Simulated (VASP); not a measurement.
Computed with PBE GGA, VASP's PBE PAW potentials (set 64) (plane waves; VASP).

VASP input:

INCAR:
```
ALGO = Normal
EDIFF = 1E-6
EDIFFG = -0.01
ENCUT = 480
GGA = PE
IBRION = 2
ISIF = 3
ISMEAR = 0
LASPH = T
LCHARG = F
LMAXMIX = 4
LREAL = F
LWAVE = F
NELM = 100
NSW = 60
PREC = Accurate
SIGMA = 0.05
SYSTEM = MgSe
```

**POSCAR**
```
MgSe
1
    0.0000000000     2.7337250000     2.7337250000
    2.7337250000     0.0000000000     2.7337250000
    2.7337250000     2.7337250000     0.0000000000
Mg Se
1 1
Direct
  0.0000000000   0.0000000000   0.0000000000
  0.5000000000   0.5000000000   0.5000000000
```

### KPOINTS
```
K-points
0
G
 8 8 8
```

POTCAR, in this order: Mg Se (PBE.64 set). Program: vasp_std.

The run wrote:

OUTCAR:
```
 ion  position               nearest neighbor table
   1  0.000  0.000  0.000-   2 2.73   2 2.73   2 2.73   2 2.73   2 2.73   2 2.73
   2  0.500  0.500  0.500-   1 2.73   1 2.73   1 2.73   1 2.73   1 2.73   1 2.73
  LATTYP: Found a face centered cubic cell.
 ALAT       =     5.4674500000
 Subroutine PRICEL returns:
 Original cell was already a primitive cell.
 Subroutine GETGRP returns: Found 48 space group operations
The static configuration has the point symmetry O_h .
The dynamic configuration has the point symmetry O_h .
 Subroutine INISYM returns: Found 48 space group operations
 Subroutine IBZKPT returns following result:
 Found     29 irreducible k-points:

 Following reciprocal coordinates:
            Coordinates               Weight
  0.000000  0.000000  0.000000      1.000000
  0.125000  0.000000  0.000000      8.000000
  0.250000  0.000000  0.000000      8.000000
  0.375000  0.000000  0.000000      8.000000
  0.500000  0.000000  0.000000      4.000000
  0.125000  0.125000  0.000000      6.000000
  0.250000  0.125000  0.000000     24.000000
  0.375000  0.125000  0.000000     24.000000
  0.500000  0.125000  0.000000     24.000000
...
```

**OSZICAR**
```
       N       E                     dE             d eps       ncg     rms          rms(c)
DAV:   1     0.206701201610E+02    0.20670E+02   -0.33460E+03   480   0.743E+02
DAV:   2    -0.690643991696E+01   -0.27577E+02   -0.26593E+02   600   0.959E+01
DAV:   3    -0.778729208504E+01   -0.88085E+00   -0.88085E+00   528   0.234E+01
DAV:   4    -0.779011869922E+01   -0.28266E-02   -0.28266E-02   760   0.157E+00
DAV:   5    -0.779011976438E+01   -0.10652E-05   -0.10652E-05   552   0.248E-02    0.297E+00
DAV:   6    -0.753057284158E+01    0.25955E+00   -0.54693E-01   512   0.347E+00    0.190E+00
DAV:   7    -0.748747535128E+01    0.43097E-01   -0.23072E-01   592   0.241E+00    0.937E-01
DAV:   8    -0.748704157510E+01    0.43378E-03   -0.91548E-03   520   0.701E-01    0.203E-01
DAV:   9    -0.748701042261E+01    0.31152E-04   -0.11851E-04   664   0.833E-02    0.121E-01
DAV:  10    -0.748703102910E+01   -0.20606E-04   -0.15824E-04   560   0.715E-02    0.273E-02
DAV:  11    -0.748702575461E+01    0.52745E-05   -0.22151E-05   544   0.232E-02    0.101E-02
DAV:  12    -0.748702588116E+01   -0.12654E-06   -0.19907E-06   384   0.840E-03
   1 F= -.74870259E+01 E0= -.74870259E+01  d E =-.748703E+01
       N       E                     dE             d eps       ncg     rms          rms(c)
DAV:   1    -0.750468094536E+01   -0.17655E-01   -0.30105E-01   520   0.327E+00    0.636E-01
DAV:   2    -0.749211843307E+01    0.12563E-01   -0.30430E-02   480   0.921E-01    0.218E-01
DAV:   3    -0.749024695429E+01    0.18715E-02   -0.10047E-02   528   0.514E-01    0.118E-01
DAV:   4    -0.749021337186E+01    0.33582E-04   -0.94765E-05   472   0.777E-02    0.692E-02
DAV:   5    -0.749020027620E+01    0.13096E-04   -0.26712E-05   512   0.413E-02    0.133E-02
DAV:   6    -0.749020038754E+01   -0.11134E-06   -0.18264E-07   328   0.418E-03
   2 F= -.74902004E+01 E0= -.74902004E+01  d E =-.317451E-02
       N       E                     dE             d eps       ncg     rms          rms(c)
DAV:   1    -0.749065561194E+01   -0.45534E-03   -0.73405E-03   528   0.516E-01    0.101E-01
DAV:   2    -0.749034961541E+01    0.30600E-03   -0.73618E-04   480   0.142E-01    0.339E-02
DAV:   3    -0.749030502711E+01    0.44588E-04   -0.24451E-04   528   0.804E-02    0.199E-02
DAV:   4    -0.749030480910E+01    0.21801E-06   -0.24329E-06   472   0.124E-02
   3 F= -.74903048E+01 E0= -.74903048E+01  d E =-.327893E-02
```

### OUTCAR
```
------------------------ aborting loop because EDIFF is reached ----------------------------------------
  FORCE on cell =-STRESS in cart. coord.  units (eV):
  Direction    XX          YY          ZZ          XY          YZ          ZX
  --------------------------------------------------------------------------------------
  Total       -0.0008192     -0.0008192     -0.0008192     -0.0000000     -0.0000000      0.0000000
  in kB       -0.0314845     -0.0314845     -0.0314845     -0.0000000     -0.0000000      0.0000000
  external PRESSURE =      -0.0314845 kB  Pullay stress =       0.0000000 kB
  volume of cell :       41.69
      direct lattice vectors                 reciprocal lattice vectors
     0.000000000  2.752056015  2.752056015    -0.181682349  0.181682349  0.181682349
     2.752056015  0.000000000  2.752056015     0.181682349 -0.181682349  0.181682349
     2.752056015  2.752056015  0.000000000     0.181682349  0.181682349 -0.181682349
 POSITION                                       TOTAL-FORCE (eV/Angst)
 -----------------------------------------------------------------------------------
      0.00000      0.00000      0.00000         0.000000     -0.000000     -0.000000
      2.75206      2.75206      2.75206        -0.000000      0.000000      0.000000
 -----------------------------------------------------------------------------------
    total drift:                                0.000000      0.000000      0.000000
  FREE ENERGIE OF THE ION-ELECTRON SYSTEM (eV)
  ---------------------------------------------------
  free  energy   TOTEN  =        -7.4903048091 eV

  energy  without entropy=       -7.4903048091  energy(sigma->0) =       -7.49030481

 reached required accuracy - stopping structural energy minimisation
```
(Selected blocks of OUTCAR.)

### CONTCAR
```
MgSe
   1.00000000000000
     0.0000000000000000    2.7520560148058366    2.7520560148058366
     2.7520560148058366    0.0000000000000000    2.7520560148058366
     2.7520560148058366    2.7520560148058366    0.0000000000000000
  Mg              Se
     1     1
Direct
     0.0000000000000000    0.0000000000000000    0.0000000000000000
     0.5000000000000000    0.5000000000000000    0.5000000000000000
```

Energy and stress use the plane-wave basis of the starting cell.

The structure comes from a computed database's MgSe entry (Fm-3m); how it stands against other phases isn't given here. This run relaxes it. Symmetry was kept, so distortions that lower it aren't found.
